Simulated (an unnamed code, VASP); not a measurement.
# Cross-check of ZrGa2SeS4 (1T-ZrSSe under alpha-Ga2S3 ferroelectric layer, AA') between VASP and the unnamed code, part 2 of 2

One calculation is typed for both programs; each brings its own data sets. How far apart do they land? The cell is taken from a series of runs on this material, whose earlier steps may have relaxed, scaled, displaced or heated it; both programs get it as it stands.

VASP 6.6.1 and the unnamed code.

So far: Set-up; VASP: single point, PBE with D3(BJ).

## (3) the unnamed code: single point, PBE with D3(BJ)

Level of this step: the unnamed code beside VASP: Kohn-Sham DFT, plane waves, PBE with D3(BJ) (unnamed code).

The unnamed code runs on its default PAW (the set named soft_2) files.

The same cell, functional, mesh and smearing now go to the unnamed code, which takes its cutoff from its data sets.

input.yaml reads:

```yaml
crystal:
  lattice:
    - [3.6388866366, 0.0, 0.0]
    - [-1.8194433183, 3.1513682688, 0.0]
    - [0.0, 0.0, 30.5180189978]
  atoms:
    - { symbol: Se, position: [0.6666666667, 0.3333333333, 0.2949077396] }
    - { symbol: Zr, position: [0.0, 0.0, 0.3497346624] }
    - { symbol: S, position: [0.3333333333, 0.6666666667, 0.3965541731] }
    - { symbol: S, position: [0.3333333333, 0.6666666667, 0.5115560131] }
    - { symbol: Ga, position: [0.0, 0.0, 0.5456362208] }
    - { symbol: S, position: [0.0, 0.0, 0.6178752775] }
    - { symbol: Ga, position: [0.6666666667, 0.3333333333, 0.667910335] }
    - { symbol: S, position: [0.3333333333, 0.6666666667, 0.7050922604] }
kpoints:
  mp_grid: { grid: [18, 18, 1] }
  band_path:
    path: [[0, 0, 0], [0.5, 0, 0], [0.33333333, 0.33333333, 0], [0, 0, 0]]
    npoints: 16
hamiltonian:
  xc: pbe
  dispersion: d3bj
scf:
  occupations: { method: fermi_dirac, width: 0.02585 }
  convergence: { dr2_threshold: 1.0e-10 }
efield:
  axis: 3
  dipole_correction: true
  ramp_position: 0.97
  ramp_width: 0.06
  amplitude: 0
output:
  dos: { projected: true, e_range: [-6, 5] }
  write_potential: true
  write_density: true
  volumetric_format: npy
  elf: true
```

On the command line:

```
$ dft run input.yaml --threads 4 --pin off --max-ram 8192MiB --backend cpu --events-out ev --progress --plain --runs-dir out
```

Numbers of over 12 decimals in the logs are rounded to 6 here.

The program printed:

```text
Engine: dft, aarch64-unknown-linux-gnu
Pseudopotentials: kind: paw
Pseudopotential: Se, paw, valence charge 16, recommended cutoff 420 eV (normal), Se.paw
Pseudopotential: Zr, paw, valence charge 12, recommended cutoff 420 eV (normal), Zr.paw
Pseudopotential: S, paw, valence charge 6, recommended cutoff 420 eV (normal), S.paw
Pseudopotential: Ga, paw, valence charge 13, recommended cutoff 420 eV (normal), Ga.paw
Functional definition: PBE
  parameter kappa = 0.804
  parameter beta = 0.066725
  exchange = pbe_x(kappa = kappa, mu = beta*pi^2/3)
  correlation = pbe_c(beta = beta)
Crystal: 8 atoms, lattice volume = 349.965 Å³
Basis set: ecut = 420 eV, 6785 PW (Γ)
Bands: 47, of which v1, the nominal top of the filled ones, is band 39 counted from 1 (38 counted from 0)
Symmetry: 6 space group operations
Space group: P3m1 (ITA 156), of the structure as read, at distance tolerance 7.0e-5 Å
k-points: 37 of 324 (time reversal used)
Non-local potential: Se, projectors of the file, l = 0: 2, l = 1: 2, l = 2: 3, l = 3: 1
Non-local potential: Zr, projectors of the file, l = 0: 3, l = 1: 2, l = 2: 2, l = 3: 2
Non-local potential: S, projectors of the file, l = 0: 2, l = 1: 2, l = 2: 2
Non-local potential: Ga, projectors of the file, l = 0: 2, l = 1: 2, l = 2: 3, l = 3: 1
PAW form: soft (Blöchl's): semilocal exchange-correlation on the pseudo side does not see the compensation charge
PAW one-centre angular grid: Se, 590 points (default); XC on 64 Gauss nodes
PAW one-centre angular grid: Zr, 590 points (default); XC on 64 Gauss nodes
PAW one-centre angular grid: S, 110 points (default); XC on 64 Gauss nodes
PAW one-centre angular grid: Ga, 590 points (default); XC on 64 Gauss nodes
Initial density: superposition of atomic densities (neutral atoms: chi_scale 0, normalization atom), corrected by the library's trained network
Initial wavefunctions: pseudopotential atomic-orbital guess
Functional: x = pbe(κ = 0.804, μ = 0.219515), c = pbe(β = 0.066725)
SCF iter   1: F=—  HF=-20836.706088 eV  |F-HF|=—  |Δ(HF+E_count)|=         —  Δρ=1.24e-3  dr2=3.95e-2  ethr=1.77e-3  p=-0.040 e·Å  D=-2.07e-2 V/Å  ΔV_dip=0.63 eV  dr2_dipole=6.19e-3  V_vac-E_F(+/−)=6.04/5.40 eV  ⟨swp⟩=8.2  Hψ=7476  notcnv=0  defer=3
efield: sawtooth ramp at fractional position 0.9700 (set: `efield.ramp_position`, or a place that a band, a saddle search or an elastic batch's reference lends), width 0.0600; the density the first Hamiltonian is built on has a dipole p = -0.040 e·Å; the dipole correction subtracts the counter field D = -2.07e-2 V/Å, which shifts the + side's vacuum level by +0.63 eV against the − side's; the planar-averaged density in the ramp window peaks in size at 1.1e-5 e/Å³
preconditioner: auto → Resta (q_TF=auto, 2.124 Å⁻¹)  ε∞=2.7  [insulator: Δε(μ)=0.414 eV  Ē_g=11.628 eV  σ=0.026 eV  W_gap=1.00  n_scr=62 (ndim 8)  ℏωp=15.4 eV  f_vac=0.498  D(μ)=0.00/eV (n_scr^D=0)  ε∞_Penn≈2.7  vacuum switching on, ρ_ref=9.8e-3 e/Å³]
SCF iter   2: F=—  HF=-20836.709605 eV  |F-HF|=—  |Δ(HF+E_count)|=   3.52e-3  Δρ=1.03e-3  dr2=2.65e-2  ethr=5.07e-5  p=-0.071 e·Å  D=-3.69e-2 V/Å  ΔV_dip=1.13 eV  dr2_dipole=2.41e-4  V_vac-E_F(+/−)=6.62/5.50 eV  ⟨swp⟩=3.1  Hψ=3541  notcnv=0  defer=102
SCF iter   3: F=—  HF=-20836.706960 eV  |F-HF|=—  |Δ(HF+E_count)|=   2.64e-3  Δρ=4.47e-4  dr2=3.16e-3  ethr=3.39e-5  p=-0.068 e·Å  D=-3.50e-2 V/Å  ΔV_dip=1.07 eV  dr2_dipole=2.29e-4  V_vac-E_F(+/−)=6.50/5.44 eV  ⟨swp⟩=2.2  Hψ=2107  notcnv=0  defer=102
SCF iter   4: F=—  HF=-20836.706637 eV  |F-HF|=—  |Δ(HF+E_count)|=   3.22e-4  Δρ=2.14e-4  dr2=5.60e-4  ethr=4.06e-6  p=-0.074 e·Å  D=-3.81e-2 V/Å  ΔV_dip=1.16 eV  dr2_dipole=1.58e-4  V_vac-E_F(+/−)=6.61/5.45 eV  ⟨swp⟩=2.0  Hψ=2214  notcnv=0  defer=102
SCF iter   5: F=—  HF=-20836.706639 eV  |F-HF|=—  |Δ(HF+E_count)|=   1.96e-6  Δρ=1.13e-4  dr2=2.25e-4  ethr=7.18e-7  p=-0.080 e·Å  D=-4.14e-2 V/Å  ΔV_dip=1.26 eV  dr2_dipole=6.40e-5  V_vac-E_F(+/−)=6.67/5.40 eV  ⟨swp⟩=2.0  Hψ=2673  notcnv=0  defer=102
SCF iter   6: F=—  HF=-20836.706629 eV  |F-HF|=—  |Δ(HF+E_count)|=   1.06e-5  Δρ=6.04e-5  dr2=1.90e-5  ethr=2.88e-7  p=-0.079 e·Å  D=-4.08e-2 V/Å  ΔV_dip=1.25 eV  dr2_dipole=1.65e-6  V_vac-E_F(+/−)=6.66/5.41 eV  ⟨swp⟩=2.0  Hψ=2220  notcnv=0  defer=99
SCF iter   7: F=—  HF=-20836.706634 eV  |F-HF|=—  |Δ(HF+E_count)|=   5.83e-6  Δρ=2.89e-5  dr2=3.90e-6  ethr=2.43e-8  p=-0.079 e·Å  D=-4.10e-2 V/Å  ΔV_dip=1.25 eV  dr2_dipole=2.39e-7  V_vac-E_F(+/−)=6.66/5.41 eV  ⟨swp⟩=2.0  Hψ=2324  notcnv=0  defer=99
SCF iter   8: F=—  HF=-20836.706765 eV  |F-HF|=—  |Δ(HF+E_count)|=   1.30e-4  Δρ=9.63e-6  dr2=2.90e-7  ethr=5.00e-9  p=-0.079 e·Å  D=-4.10e-2 V/Å  ΔV_dip=1.25 eV  dr2_dipole=2.82e-10  V_vac-E_F(+/−)=6.66/5.41 eV  ⟨swp⟩=2.0  Hψ=2346  notcnv=0  defer=99
SCF iter   9: F=—  HF=-20836.706765 eV  |F-HF|=—  |Δ(HF+E_count)|=   4.00e-7  Δρ=3.52e-6  dr2=5.48e-8  ethr=3.72e-10  p=-0.079 e·Å  D=-4.10e-2 V/Å  ΔV_dip=1.25 eV  dr2_dipole=9.91e-11  V_vac-E_F(+/−)=6.66/5.41 eV  ⟨swp⟩=2.0  Hψ=2748  notcnv=0  defer=99
SCF iter  10: F=—  HF=-20836.706765 eV  |F-HF|=—  |Δ(HF+E_count)|=   3.61e-8  Δρ=1.12e-6  dr2=3.33e-9  ethr=7.03e-11  p=-0.079 e·Å  D=-4.10e-2 V/Å  ΔV_dip=1.25 eV  dr2_dipole=7.29e-13  V_vac-E_F(+/−)=6.66/5.41 eV  ⟨swp⟩=2.0  Hψ=2746  notcnv=0  defer=99
SCF iter  11: F=—  HF=-20836.706765 eV  |F-HF|=—  |Δ(HF+E_count)|=   4.80e-9  Δρ=3.68e-7  dr2=7.96e-10  ethr=4.27e-12  p=-0.079 e·Å  D=-4.10e-2 V/Å  ΔV_dip=1.25 eV  dr2_dipole=3.44e-11  V_vac-E_F(+/−)=6.66/5.41 eV  ⟨swp⟩=2.2  Hψ=2762  notcnv=0  defer=99
SCF iter  12: F=—  HF=-20836.706765 eV  |F-HF|=—  |Δ(HF+E_count)|=  5.89e-10  Δρ=1.91e-7  dr2=1.06e-9  ethr=1.02e-12  p=-0.079 e·Å  D=-4.10e-2 V/Å  ΔV_dip=1.25 eV  dr2_dipole=1.98e-11  V_vac-E_F(+/−)=6.66/5.41 eV  ⟨swp⟩=2.0  Hψ=2316  notcnv=0  defer=99
SCF iter  13: F=-20836.706765 eV  HF=-20836.706765 eV  |F-HF|=2.18e-11  |Δ(HF+E_count)|=  3.27e-11  Δρ=5.55e-8  dr2=1.47e-11  ethr=1.00e-12  p=-0.079 e·Å  D=-4.10e-2 V/Å  ΔV_dip=1.25 eV  dr2_dipole=6.32e-15  V_vac-E_F(+/−)=6.66/5.41 eV  ⟨swp⟩=10.4  Hψ=5298  notcnv=0
SCF 1 converged in 13 iterations: F = -20836.706765 eV  dr2 = 1.47e-11
  greatest PAW one-centre occupation: 1.000 electrons in one spin orbital (limit 2), on the Se atom at site 0 (counted from 0), in its partial waves of l = 2
NSCF: frozen V_eff on 49 k-points
efield: sawtooth ramp at fractional position 0.9700 (kept from the solve that this one continues, or follows in the run), width 0.0600; the density the first Hamiltonian is built on has a dipole p = -0.079 e·Å; the dipole correction subtracts the counter field D = -4.10e-2 V/Å, which shifts the + side's vacuum level by +1.25 eV against the − side's; the planar-averaged density in the ramp window peaks in size at 6.2e-6 e/Å³
WARN: The output density's exchange-correlation potential varies sharply where the density is thin. Do not read a vacuum level from v_tot or v_xc, or from such a field of the output density. On a cell that repeats whose density bears no net charge and no dipole along the vacuum's axis use v_es (v_loc + v_h of the components); under efield.dipole_correction with no amplitude use v_es + v_field, which holds any externa [...]
SCF converged after 13 iterations
Free energy (F): -20836.706765 eV
Harris-Foulkes:  -20836.706765 eV  (|F-HF|=2.18e-11)
Internal energy: -20836.706748 eV  (E = F + TS)
E sigma→0 (E₀):  -20836.706757 eV
Entropy (-TS):   -0.000017 eV (-0.002 meV/atom)
Fermi energy:    0.545546 eV
Dipole field:    D = -0.040994 V/Å  (p = -0.079284 e·Å, saw-weighted, corrected)
Work function:   Φ+ = 6.6633 eV   Φ− = 5.4122 eV
Levels:          The Fermi level and band energies are counted from a zero that moves with the ramp; work functions are not
--- Per-component energies (eV) ---
  E_band       = -1199.919499
  E_kinetic    = 1110.329646
  E_local      = -66720.650064  (includes V_loc(G=0)·N_el)
  E_nonlocal   = 451.501233
  E_hartree    = 32714.268235
  E_xc         = -791.768437
  E_vxc        = -754.016211  (∫ρ·V_xc dr)
  E_paw        = -11250.425670  (= ΣΔE_a)
  E_vpaw       = -714.469561  (= ΣTr[D̂ρ^β])
  E_aug_tail   = -0.000774  (compensation charges beyond the density's cutoff)
  E_efield     = 0.001625  (sawtooth field / dipole correction)
  E_vefield    = -1.150337  (∫n·V_field dr)
  E_ewald      = 23652.229477
  E_disp       = -2.192020  (pairwise vdW)
  E_smearing   = -0.000017  (= −TS)
  E_closure    = -0.000000  (closes the sum)
  Σ components = -20836.706765   (vs F -20836.706765, Δ=0.00e0)
--- Band table (eV; the first three rows and the last of 37) ---
  k-point 0: bands = [... 35 lower, 0.1295, 0.1295, 0.3153, 0.3153, 1.5170, 1.5170, 1.9574, 2.2541, ... 4 higher]
  k-point 1: bands = [... 35 lower, 0.0256, 0.0970, 0.1855, 0.2438, 1.5716, 1.6630, 2.0964, 2.3806, ... 4 higher]
  k-point 2: bands = [... 35 lower, -0.4086, -0.1411, -0.0780, 0.3271, 1.5584, 1.9734, 2.3501, 2.7157, ... 4 higher]
  k-point 36: bands = [... 35 lower, -1.8593, -1.7326, -1.4759, 0.0396, 2.4091, 2.7359, 2.9545, 2.9716, ... 4 higher]
```

Wall time 36 s (4 threads of Arm Neoverse V1, shared host); peak memory 1.1 GiB.

## (4) Side by side

Known differences besides the potentials themselves: the data sets hold 78 valence electrons in the unnamed code (on its default PAW (the set named soft_2) files) and 68 in VASP; the cutoff is 420 eV in the unnamed code and 400 eV in VASP. Total energies have different zeros and are not compared.

Compared:

```
              quantity  unnamed  VASP  difference
gap on the k mesh (eV)   0.373  0.359      +0.015
```

A gap on the mesh is an upper bound, since the band edges may lie between its points. Where the cell holds vacuum, a pressure given here is an average over it and none of the material.

## (5) Results

```yaml
difference_in_gap_on_the_k_mesh_single_point_pbe_with_d3_bj: 0.015 eV
```

What this shows: The difference in gap on the k mesh is 0.015 eV (single point, PBE with D3(BJ)), within the 0.08 eV picked in this series as the mark of a large difference. The data sets hold unlike numbers of valence electrons (78 in the unnamed code and 68 in VASP), so part of the differences may come from the potentials. Such differences can come from data sets, numerical settings and the points named under the comparisons, not from the functional's error against experiment.

[Lines on the potential files, build, host, timing and source positions are cut from VASP's logs without a mark.]

[Logs are printed without paths, hosts, clocks, repeated set-up lines and the standing remarks that a program may print on its own settings, such as how far it seeks lower states.]

[Hosts, paths, dates, database ids (printed as entryN), source tags and the programs' standing remarks are cut or masked in the printed files.]

[VASP runs that did not converge can be left out without a line of their own.]
